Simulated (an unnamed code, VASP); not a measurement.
# Cross-check of In2S3 (alpha-In2S3 ferroelectric layer monolayer) between VASP and the unnamed code, part 2 of 2

Aim: how closely do two programs agree when they are given the same cell, functional and k mesh? Of the first pair: The structure shown is the start of the unnamed-code relaxation below; VASP solves that cell, so the two are compared at the walk's first step.

VASP 6.6.1 and the unnamed code.

So far: The starting structure; the unnamed code: relaxation, LDA; VASP: single point, LDA, start cell, pair 1.

## Step 3: VASP: single point, LDA, start cell, pair 1 (continued)

Level of this step: LDA; plane waves and PAW (S, In_d) (VASP).

Numbers of over 12 decimals in the logs are rounded to 6 here.

OUTCAR, selected parts (step 3):

```text
ion  position               nearest neighbor table
   1  0.000  0.000  0.243-   4 2.59   4 2.59   4 2.59
   2  0.333  0.667  0.343-   4 2.47   5 2.82   5 2.82   5 2.82
   3  0.000  0.000  0.422-   5 2.60   5 2.60   5 2.60
   4  0.333  0.667  0.276-   2 2.47   1 2.59   1 2.59   1 2.59
   5  0.667  0.333  0.388-   3 2.60   3 2.60   3 2.60   2 2.82   2 2.82   2 2.82

  LATTYP: Found a hexagonal cell.
 ALAT       =     3.9400000000
 C/A-ratio  =     9.4035868020

 Subroutine GETGRP returns: Found  6 space group operations
 (whereof  6 operations were pure point group operations)

The static configuration has the point symmetry C_3v.

 Found     19 irreducible k-points:

   k-points           NKPTS =     19   k-points in BZ     NKDIM =     19   number of bands    NBANDS=     28

   dimension x,y,z NGX =    28 NGY =   28 NGZ =  250
   dimension x,y,z NGXF=    56 NGYF=   56 NGZF=  500

   ENCUT  =  400.0 eV  29.40 Ry    5.42 a.u.   6.43  6.43 60.42*2*pi/ulx,y,z

   NELECT =      44.0000    total number of electrons

 k-points in reciprocal lattice and weights: Automatic mesh
   0.00000000  0.00000000  0.00000000       0.007
   0.08333333 -0.00000000  0.00000000       0.042
   0.16666667  0.00000000  0.00000000       0.042
   0.25000000 -0.00000000  0.00000000       0.042
   0.33333333 -0.00000000  0.00000000       0.042
   0.41666667 -0.00000000  0.00000000       0.042
   0.50000000 -0.00000000  0.00000000       0.021
   0.08333333  0.08333333  0.00000000       0.042
   0.16666667  0.08333333  0.00000000       0.083
[...]
0.33333333  0.25000000  0.00000000       0.083
   0.33333333  0.33333333  0.00000000       0.014

 dipolmoment           0.000000      0.000000      0.091341 electrons x Angstroem

 average (electrostatic) potential at core
       1 -95.6537       2 -94.7800       3 -94.4141       4-104.3656       5-103.4634

 E-fermi :  -3.3954

 k-point     1 :       0.0000    0.0000    0.0000
  band No.  band energies     occupation
    ...
     18      -4.8932      2.00000
     19      -4.2808      2.00000
     20      -4.2808      2.00000
     21      -4.0216      1.99999
     22      -4.0216      1.99999
     23      -2.9800      0.00049
     24      -1.6184      0.00000
     25       0.0397      0.00000
     26       1.1325      0.00000
     27       1.4153      0.00000
    ...

 k-point     2 :       0.0833   -0.0000    0.0000
  band No.  band energies     occupation
    ...
     18      -4.9907      2.00000
     19      -4.5675      2.00000
     20      -4.4325      2.00000
     21      -4.2049      2.00000
     22      -3.9730      1.99998
     23      -2.6961      0.00000
     24      -1.3313      0.00000
     25       0.3193      0.00000
     26       0.8548      0.00000
     27       1.3769      0.00000
    ...

 k-point     3 :       0.1667    0.0000    0.0000
  band No.  band energies     occupation
    ...
     18      -5.5070      2.00000
     19      -4.9242      2.00000
     20      -4.7232      2.00000
     21      -4.4689      2.00000
     22      -3.9510      1.99997
     23      -2.2294      0.00000
     24      -0.9555      0.00000
     25       0.1898      0.00000
     26       0.9313      0.00000
     27       1.4453      0.00000
    ...

  Total       -4.7766125     -4.7766123     -5.9959970      0.0000000      0.0000000      0.0000000
  in kB      -15.3644767    -15.3644759    -19.2867551      0.0000000      0.0000000      0.0000000
  external PRESSURE =     -16.6719026 kB  Pullay stress =       0.0000000 kB

  energy-cutoff  :      400.00
  volume of cell :      498.10
      direct lattice vectors                 reciprocal lattice vectors
     3.940000000  0.000000000  0.000000000     0.253807107  0.146535605  0.000000000
    -1.970000000  3.412140000  0.000000000     0.000000000  0.293071210  0.000000000
     0.000000000  0.000000000 37.050132000     0.000000000  0.000000000  0.026990457

 POSITION                                       TOTAL-FORCE (eV/Angst)
 -----------------------------------------------------------------------------------
      0.00000      0.00000      9.00000        -0.000000      0.000000      1.044563
     -0.00000      2.27476     12.70837        -0.000000     -0.000000     -0.205061
      0.00000      0.00000     15.62507         0.000000      0.000000     -0.804867
     -0.00000      2.27476     10.23837         0.000000      0.000000     -0.079713
      1.97000      1.13738     14.37507         0.000000      0.000000      0.045077
 -----------------------------------------------------------------------------------
    total drift:                                0.000000     -0.000000     -0.000153

  FREE ENERGIE OF THE ION-ELECTRON SYSTEM (eV)
  ---------------------------------------------------
  free  energy   TOTEN  =       -22.7742367785 eV

  energy  without entropy=      -22.7742328765  energy(sigma->0) =      -22.77423483

 vacuum level on the upper side and lower side of the slab         3.177         1.947

 total charge
# of ion       s       p       d       tot
------------------------------------------
    1        1.356   2.294   0.000   3.651
    2        1.351   2.315   0.000   3.665
    3        1.357   2.299   0.000   3.656
    4        0.811   0.633   9.911  11.355
    5        0.764   0.584   9.927  11.274
--------------------------------------------------
tot          5.638   8.124  19.838  33.600

[... 3 further parts left out ...]
```

## Step 4: Differences

Known differences besides the potentials themselves: the unnamed code cuts the interaction across the vacuum, VASP repeats the sheet with a dipole correction (LDIPOL); the cutoff is 420 eV in the unnamed code and 400 eV in VASP; VASP's log shows a relativistic correction to its local exchange, the unnamed code's none. Total energies have different zeros and are not compared.

Forces (eV/Å; atoms numbered as in POSCAR):

```
atom       unnamed x, y, z          VASP x, y, z
  S1   0.000, 0.000, 1.045   0.000, 0.000, 1.045
  S2  0.000, 0.000, -0.187  0.000, 0.000, -0.205
  S3  0.000, 0.000, -0.796  0.000, 0.000, -0.805
 In4  0.000, 0.000, -0.086  0.000, 0.000, -0.080
 In5   0.000, 0.000, 0.024   0.000, 0.000, 0.045
```

The forces differ by 7.7 meV/Å r.m.s., which is 2.2 % of the r.m.s. force of 0.345 eV/Å (both taken over all components). Where the cell holds vacuum, a pressure given here is an average over it and none of the material.

## Step 5: unnamed code: relaxation, LDA

This run makes the geometry at which the two programs are then compared.

The structure compared here is the end of the unnamed-code relaxation.

This is the run of step 2 again, met here at its other cell.

## Step 6: VASP: single point, LDA, relaxed cell, pair 2

The same cell, functional (in two slightly different forms), mesh and smearing now go to VASP, with its own data sets.

INCAR reads:

```
SYSTEM = In2S3
PREC = Accurate
ENCUT = 400
EDIFF = 1E-06
NELM = 120
ISMEAR = -1
SIGMA = 0.05
LREAL = .FALSE.
ALGO = Normal
GGA = PW92
NBANDS = 28
LORBIT = 11
LWAVE = .FALSE.
LCHARG = .FALSE.
ISIF = 2
LDIPOL = .TRUE.
IDIPOL = 3
DIPOL = 0.5 0.5 0.335
LVHAR = .TRUE.
LASPH = .TRUE.
GGA_COMPAT = .FALSE.
EFERMI = MIDGAP
NELMDL = -8
KPAR = 2
```

POSCAR reads:

```
In2S3
1.0
    3.8226018953      0.0000000000      0.0000000000
   -1.9113009476      3.3104703499      0.0000000000
    0.0000000000      0.0000000000     37.0501318431
S In
3 2
Direct
    1.0000000000      0.0000000000      0.2476473046
    0.3333333333      0.6666666667      0.3425296214
    1.0000000000      0.0000000000      0.4178603760
    0.3333333333      0.6666666667      0.2785745939
    0.6666666666      0.3333333334      0.3853626407
```

KPOINTS reads:

```
Automatic mesh
0
Gamma
12 12 1
0 0 0
```

The projector-augmented-wave data sets are S and In_d (LDA family, release 64).

On the command line:

```bash
$ mpirun -np 2 vasp_std
```

Output:

```text
[banner, memory and clock lines left out]
running    2 mpi-ranks, on    1 nodes
[...]
[... a notice as in an earlier step ...]

 LDA part: xc-table for (Slater(with rela. corr.)+PW92), standard interpolation
 POSCAR, INCAR and KPOINTS ok, starting setup
[...]
entering main loop
       N       E                     dE             d eps       ncg     rms          rms(c)
DAV:   1     0.345918142232E+03    0.34592E+03   -0.15540E+04  1208   0.101E+03
DAV:   2     0.208086661790E+02   -0.32511E+03   -0.32095E+03  1376   0.282E+02
DAV:   3    -0.227743463173E+02   -0.43583E+02   -0.43349E+02  1380   0.129E+02
DAV:   4    -0.243263697737E+02   -0.15520E+01   -0.15487E+01  1400   0.295E+01
[...]
DAV:  25    -0.230795861911E+02   -0.49486E-05   -0.10131E-07   848   0.285E-03    0.755E-04
DAV:  26    -0.230795873794E+02   -0.11883E-05   -0.30914E-08   780   0.110E-03    0.985E-04
DAV:  27    -0.230795876634E+02   -0.28403E-06   -0.67497E-09   700   0.690E-04
   1 F= -.23079588E+02 E0= -.23079587E+02  d E =-.750557E-06
```

Hardware: 2 MPI ranks of Intel Xeon Platinum 8375C at 2.90GHz (Ice Lake), shared host.

Parts of OUTCAR (step 6):

```text
  Total       -0.0292203     -0.0292203     -0.0639543     -0.0000000     -0.0000000     -0.0000000
  in kB       -0.0998521     -0.0998521     -0.2185455     -0.0000000     -0.0000000     -0.0000000
  external PRESSURE =      -0.1394166 kB  Pullay stress =       0.0000000 kB

 POSITION                                       TOTAL-FORCE (eV/Angst)
 -----------------------------------------------------------------------------------
      0.00000      0.00000      9.17537         0.000000      0.000000     -0.004814
     -0.00000      2.20698     12.69077        -0.000000      0.000000     -0.032269
      0.00000      0.00000     15.48178         0.000000     -0.000000     -0.010850
     -0.00000      2.20698     10.32123         0.000000     -0.000000      0.019702
      1.91130      1.10349     14.27774        -0.000000     -0.000000      0.028230
 -----------------------------------------------------------------------------------
    total drift:                                0.000000     -0.000000      0.000050

  FREE ENERGIE OF THE ION-ELECTRON SYSTEM (eV)
  ---------------------------------------------------
  free  energy   TOTEN  =       -23.0795876634 eV

  energy  without entropy=      -23.0795869129  energy(sigma->0) =      -23.07958729

[... 1 part as in an earlier step ...]

[... 2 further parts left out ...]
[key lines of the parts left out:]
E-fermi :  -3.0440
```

## Step 7: Comparison

Both answers:

```csv
quantity,unnamed code,VASP,difference
gap on the k mesh (eV),1.140,1.149,-0.010
```

The largest component of a force difference here is 29 meV/Å. A gap on the mesh is an upper bound, since the band edges may lie between its points. Where the cell holds vacuum, a pressure given here is an average over it and none of the material.

## Step 8: Outcome

```
r.m.s. force difference (single point, LDA, start cell, pair 1)           : 2.2 % of the r.m.s. force
difference in gap on the k mesh (single point, LDA, relaxed cell, pair 2) : -0.0095 eV
r.m.s. force difference (single point, LDA, relaxed cell, pair 2)         : 11 meV/Å
```

In words: The r.m.s. force difference is 11 meV/Å (single point, LDA, relaxed cell, pair 2), within the 12 meV/Å picked in this series as the mark of a large difference. Such differences can come from data sets, numerical settings and the points named under the comparisons, not from the functional's error against experiment.

[Lines on the potential files, build, host, timing and source positions are cut from VASP's logs without a mark.]

[Logs are printed without paths, hosts, clocks, repeated set-up lines and the standing remarks that a program may print on its own settings, such as how far it seeks lower states.]

[Hosts, paths, dates, database ids (printed as entryN), source tags and the programs' standing remarks are cut or masked in the printed files.]

[VASP runs that did not converge can be left out without a line of their own.]
